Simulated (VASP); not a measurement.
**CrN: single point with r2SCAN+U**

CrN:

```
Cr N
1.0
     2.60648    0.00000    0.00000
     0.00000    2.60648    0.00000
     0.00000    0.00000    2.60648
Cr N
1 1
Direct
  0.00000 0.00000 0.00000
  0.50000 0.50000 0.50000
```

The cell comes from a database or a generator and needn't be the stable form of this composition.

* Program: VASP 6.6.1
* Task: single point
* Functional: r2SCAN
* Potentials or basis: VASP PAW PBE potentials, release 64 (Cr_pv, N)
* Cutoff: 520 eV
* k mesh: 7 × 7 × 7
* Occupations: gaussian, width 0.05 eV
* Spin: collinear spin, ferromagnetic start
* Starting moments: [3.0, 0.0] μB
* Fixed moment: 4 μB
* Hubbard terms: Cr d U = 3 eV

| Item | Value |
| --- | --- |
| Pressure | 33.3 GPa |
| Net moment | 4.00 μB per cell |
| Site moments | Cr +3.79; N +0.06 μB |
| Valence electrons inside the program's atomic spheres | Cr 10.86; N 3.65 |

Eigenvalues of the final occupation matrices:
```csv
site,spin,trace,eigenvalues
site 1 d,1,3.98,0.71 0.71 0.71 0.92 0.92
site 1 d,2,0.29,0.03 0.03 0.08 0.08 0.08
```

Wall time 23 s on 1 thread of Intel(R) Xeon(R) 6975P-C (Granite Rapids), on a shared host, peak memory 0.14 GiB.

Caveat: the pressure on the cell as given is tens of GPa; the PAW data sets were made with another functional, which shifts forces and pressure a little; the total moment is fixed, so each spin has its own Fermi level; a cell with one magnetic atom can't hold antiferromagnetic order, which such compounds often take. The state reached can hang on the start; a lower one may exist.
